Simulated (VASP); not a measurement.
Method: revTPSS meta-GGA, VASP's PBE PAW potentials (set 64) (plane waves; VASP).

VASP input:

File KPOINTS:
```
kpoints
0
G
  16 16 9
0 0 0
```

### INCAR
```
# general
SYSTEM  = Be
PREC    = Accurate
ENCUT   = 520
LREAL   = F
LASPH   = T

# electronic loop
EDIFF   = 1E-6
NELM    = 100
ALGO    = Normal
LMIXTAU = T

# smearing
ISMEAR  = 1
SIGMA   = 0.1

# functional
METAGGA = RTPSS

# ions
IBRION  = 2
NSW     = 60
ISIF    = 3
EDIFFG  = -0.01

# output
LWAVE   = F
LCHARG  = F
```

### POSCAR
```
Be
1
    1.1450000000    -1.9831980000     0.0000000000
    1.1450000000     1.9831980000     0.0000000000
    0.0000000000     0.0000000000     3.5800000000
Be
2
Direct
  0.3333330000   0.6666670000   0.2500000000
  0.6666670000   0.3333330000   0.7500000000
```

POTCAR, in this order: Be (PBE.64 set). Program: vasp_std.

The run wrote:

**OUTCAR**
```
 ion  position               nearest neighbor table
   1  0.333  0.667  0.250-   2 2.23   2 2.23   2 2.23   2 2.23   2 2.23   2 2.23
   2  0.667  0.333  0.750-   1 2.23   1 2.23   1 2.23   1 2.23   1 2.23   1 2.23
  LATTYP: Found a hexagonal cell.
 ALAT       =     2.2899998487
 C/A-ratio  =     1.5633188806
 Subroutine PRICEL returns:
 Original cell was already a primitive cell.
 Subroutine GETGRP returns: Found 24 space group operations
The static configuration has the point symmetry D_3d.
 The point group associated with its full space group is D_6h.
The dynamic configuration has the point symmetry D_3d.
 Subroutine INISYM returns: Found 24 space group operations
 Subroutine IBZKPT returns following result:
 Found    150 irreducible k-points:

 Following reciprocal coordinates:
            Coordinates               Weight
  0.000000  0.000000  0.000000      1.000000
  0.062500  0.000000  0.000000      6.000000
  0.125000  0.000000  0.000000      6.000000
  0.187500  0.000000  0.000000      6.000000
  0.250000  0.000000  0.000000      6.000000
  0.312500  0.000000  0.000000      6.000000
  0.375000  0.000000  0.000000      6.000000
  0.437500  0.000000  0.000000      6.000000
  0.500000  0.000000  0.000000      3.000000
  0.062500  0.062500  0.000000      6.000000
  0.125000  0.062500  0.000000     12.000000
  0.187500  0.062500  0.000000     12.000000
  0.250000  0.062500  0.000000     12.000000
  0.312500  0.062500  0.000000     12.000000
  0.375000  0.062500  0.000000     12.000000
  0.437500  0.062500  0.000000     12.000000
  0.125000  0.125000  0.000000      6.000000
  0.187500  0.125000  0.000000     12.000000
  0.250000  0.125000  0.000000     12.000000
  0.312500  0.125000  0.000000     12.000000
  0.375000  0.125000  0.000000     12.000000
  0.437500  0.125000  0.000000      6.000000
...
```

**OSZICAR**
```
       N       E                     dE             d eps       ncg     rms          rms(c)
DAV:   1     0.622927213087E+02    0.62293E+02   -0.46499E+03  1806   0.194E+03
DAV:   2     0.309985051384E+02   -0.31294E+02   -0.30198E+02  3570   0.359E+02
DAV:   3     0.290430164449E+02   -0.19555E+01   -0.19437E+01  3570   0.843E+01
DAV:   4     0.289510690662E+02   -0.91947E-01   -0.90634E-01  3528   0.194E+01
DAV:   5     0.289456180547E+02   -0.54510E-02   -0.54419E-02  3600   0.390E+00    0.278E+00
DAV:   6    -0.869200744923E+01   -0.37638E+02   -0.11115E+02  3600   0.176E+03    0.137E+00
DAV:   7    -0.959651169050E+01   -0.90450E+00   -0.41598E+00  2700   0.350E+01    0.955E-01
DAV:   8    -0.947494514995E+01    0.12157E+00   -0.63643E-01  2040   0.137E+01    0.334E-01
DAV:   9    -0.916749257736E+01    0.30745E+00   -0.55011E+02  1800   0.497E+03    0.159E-01
DAV:  10    -0.921822564793E+01   -0.50733E-01   -0.50489E-01  3360   0.184E+01    0.125E-01
DAV:  11    -0.959005786077E+01   -0.37183E+00   -0.35863E+00  1800   0.329E+01    0.407E-02
DAV:  12    -0.959486476027E+01   -0.48069E-02   -0.24665E-03  3090   0.569E-01    0.354E-02
DAV:  13    -0.959464290157E+01    0.22186E-03   -0.31248E-05  1890   0.840E-02    0.291E-02
DAV:  14    -0.959481929121E+01   -0.17639E-03   -0.16656E-04  2100   0.190E-01    0.118E-02
DAV:  15    -0.959497860215E+01   -0.15931E-03   -0.89192E-06  2256   0.450E-02    0.111E-02
DAV:  16    -0.959497868123E+01   -0.79090E-07   -0.11182E-08  1824   0.158E-03
   1 F= -.95949787E+01 E0= -.95949416E+01  d E =-.959498E+01
       N       E                     dE             d eps       ncg     rms          rms(c)
DAV:   1    -0.960024376224E+01   -0.52652E-02   -0.21009E-02  2172   0.176E+00    0.610E-02
DAV:   2    -0.960066454727E+01   -0.42079E-03   -0.57955E-05  2502   0.861E-02    0.370E-02
DAV:   3    -0.960062626050E+01    0.38287E-04   -0.51928E-05  1974   0.109E-01    0.195E-03
DAV:   4    -0.960069181665E+01   -0.65556E-04   -0.13306E-05  1950   0.582E-02    0.114E-03
DAV:   5    -0.960068887892E+01    0.29377E-05   -0.26748E-06  2022   0.264E-02    0.427E-04
DAV:   6    -0.960069711595E+01   -0.82370E-05   -0.11455E-06  2010   0.179E-02    0.879E-05
DAV:   7    -0.960069727279E+01   -0.15684E-06   -0.40728E-08  1056   0.338E-03
   2 F= -.96006973E+01 E0= -.96006494E+01  d E =-.571859E-02
       N       E                     dE             d eps       ncg     rms          rms(c)
DAV:   1    -0.960082186007E+01   -0.12474E-03   -0.59740E-04  2178   0.298E-01    0.101E-02
DAV:   2    -0.960083401344E+01   -0.12153E-04   -0.15727E-06  2520   0.126E-02    0.610E-03
DAV:   3    -0.960083594671E+01   -0.19333E-05   -0.96978E-07  1884   0.149E-02    0.388E-04
DAV:   4    -0.960083643394E+01   -0.48723E-06   -0.42503E-08   984   0.224E-03
   3 F= -.96008364E+01 E0= -.96007861E+01  d E =-.585775E-02
       N       E                     dE             d eps       ncg     rms          rms(c)
DAV:   1    -0.960083623120E+01   -0.28449E-06   -0.11437E-05  2166   0.414E-02    0.143E-03
DAV:   2    -0.960083638400E+01   -0.15279E-06   -0.31899E-08  1098   0.175E-03
   4 F= -.96008364E+01 E0= -.96007857E+01  d E =-.585770E-02
       N       E                     dE             d eps       ncg     rms          rms(c)
DAV:   1    -0.960085541499E+01   -0.19184E-04   -0.20310E-04  2268   0.962E-02    0.525E-03
DAV:   2    -0.960085493266E+01    0.48234E-06   -0.10415E-06  2148   0.897E-03
   5 F= -.96008549E+01 E0= -.96007996E+01  d E =-.185487E-04
```

### OUTCAR
```
------------------------ aborting loop because EDIFF is reached ----------------------------------------
  FORCE on cell =-STRESS in cart. coord.  units (eV):
  Direction    XX          YY          ZZ          XY          YZ          ZX
  --------------------------------------------------------------------------------------
  Total        0.0038602      0.0038602      0.0054637      0.0000000     -0.0000000     -0.0000000
  in kB        0.3924836      0.3924835      0.5555217      0.0000000     -0.0000000     -0.0000000
  external PRESSURE =       0.4468296 kB  Pullay stress =       0.0000000 kB
  volume of cell :       15.76
      direct lattice vectors                 reciprocal lattice vectors
     1.131415355 -1.959668711 -0.000000000     0.441924354 -0.255145167 -0.000000000
     1.131415355  1.959668711  0.000000000     0.441924354  0.255145167  0.000000000
     0.000000000 -0.000000000  3.553522939    -0.000000000 -0.000000000  0.281410875
 POSITION                                       TOTAL-FORCE (eV/Angst)
 -----------------------------------------------------------------------------------
      1.13142      0.65322      0.88838        -0.000000     -0.000000      0.000000
      1.13142     -0.65322      2.66514         0.000000      0.000000      0.000000
 -----------------------------------------------------------------------------------
    total drift:                               -0.000000     -0.000003      0.000005
  FREE ENERGIE OF THE ION-ELECTRON SYSTEM (eV)
  ---------------------------------------------------
  free  energy   TOTEN  =        -9.6008549327 eV

  energy  without entropy=       -9.6006888311  energy(sigma->0) =       -9.60079957

 reached required accuracy - stopping structural energy minimisation
```
(Selected blocks of OUTCAR.)

**CONTCAR**
```
Be
   1.00000000000000
     1.1314153548430652   -1.9596687105994253   -0.0000000000000000
     1.1314153548430652    1.9596687105994253    0.0000000000000000
     0.0000000000000000   -0.0000000000000000    3.5535229386923075
  Be
     2
Direct
     0.3333330000000032    0.6666669999999968    0.2500000000000000
     0.6666669999999968    0.3333330000000032    0.7500000000000000
```

OUTCAR:
```
 val. band max:        7.0313023369   @ k =   0.3125   0.1250   0.0000

 cond. band min:       7.0931607806   @ k =   0.2500   0.2500   0.1111


 Fermi energy:         7.0636403015

 k-point     1 :       0.0000    0.0000    0.0000
  band No.  band energies     occupation
      1      -4.4232      2.00000
      2       2.6397      2.00000
      3       8.1601     -0.00000
      4      23.2830      0.00000
      5      23.2831      0.00000
      6      26.1256      0.00000

 k-point     2 :       0.0625    0.0000    0.0000
  band No.  band energies     occupation
      1      -4.3093      2.00000
      2       2.7875      2.00000
      3       8.1964     -0.00000
      4      22.3139      0.00000
      5      22.5706      0.00000
      6      26.1437      0.00000

 k-point     3 :       0.1250    0.0000    0.0000
  band No.  band energies     occupation
      1      -3.9676      2.00000
      2       3.2304      2.00000
      3       8.2953     -0.00000
      4      20.0866      0.00000
      5      21.2455      0.00000
      6      26.0669      0.00000

 k-point     4 :       0.1875    0.0000    0.0000
  band No.  band energies     occupation
      1      -3.3976      2.00000
      2       3.9666      2.00000
      3       8.4111     -0.00000
      4      17.5165      0.00000
      5      19.9160      0.00000
      6      25.5389      0.00000

 k-point     5 :       0.2500    0.0000    0.0000
  band No.  band energies     occupation
      1      -2.6000      2.00000
      2       4.9921      2.00000
      3       8.3981     -0.00000
      4      15.1860      0.00000
      5      18.7521      0.00000
      6      23.1614      0.00000

 k-point     6 :       0.3125    0.0000    0.0000
  band No.  band energies     occupation
      1      -1.5787      2.00000
      2       6.2983      2.00000
      3       7.8995     -0.00000
      4      13.6402      0.00000
      5      17.8154      0.00000
      6      20.3273      0.00000
...
```

Energy and stress use the plane-wave basis of the starting cell. Be is a metal: the "val. band max" and "cond. band min" are only the levels nearest the Fermi energy on this k-mesh, and the space between them is no band gap.

The compound is Be in the hcp structure. This run relaxes it. Symmetry was kept, so distortions that lower it aren't found.
